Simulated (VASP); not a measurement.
Si (diamond) is relaxed at rising pressure, each step from the one before. Symmetry mostly holds the structure type, and other phases were not tried. The mesh follows the cell, and a change of mesh leaves a small step in the series.

Here is the system:

Space group Fd-3m, origin choice 1 (No. 227); a = 5.436 Å, b = 5.436 Å, c = 5.436 Å, α = 90.00°, β = 90.00°, γ = 90.00°

| atom | site | symmetry | x | y | z |
|---|---|---|---|---|---|
| Si | 8b | -43m | 0.5000 | 0.5000 | 0.5000 |
(The calculation used a cell of 2 atoms; values per cell refer to that cell.)

The numbers are results of PBEsol GGA, VASP's PBE PAW potentials (set 64) (plane waves; VASP 6.6.1), not measurements. Settings: 500 eV cut-off, Γ-centred meshes as listed, Gaussian smearing of 0.050 eV up to 20 GPa and first-order Methfessel–Paxton smearing of 0.1 eV at 30 and 45 GPa, potentials Si.

```
P (GPa)  V (Å³/atom)  H − H(0) (eV/atom)  space group    k-mesh
-------  -----------  ------------------  -----------  --------
0              20.08               0.000        Fd-3m     8×8×8
5              19.14               0.610        Fd-3m     9×9×9
10             18.38               1.195        Fd-3m     9×9×9
20             17.20               2.303        Fd-3m     9×9×9
30        (withheld)          (withheld)        Fd-3m  12×12×12
45        (withheld)          (withheld)        Fd-3m  13×13×13
```

Task: Complete the blanks.

Result: 
- 45, V (Å³/atom): 15.26
- 45, H − H(0) (eV/atom): 4.821
- 30, V (Å³/atom): 16.30
- 30, H − H(0) (eV/atom): 3.347

Pressures at which the relaxation failed are left out.

The compound is Si in the diamond structure.
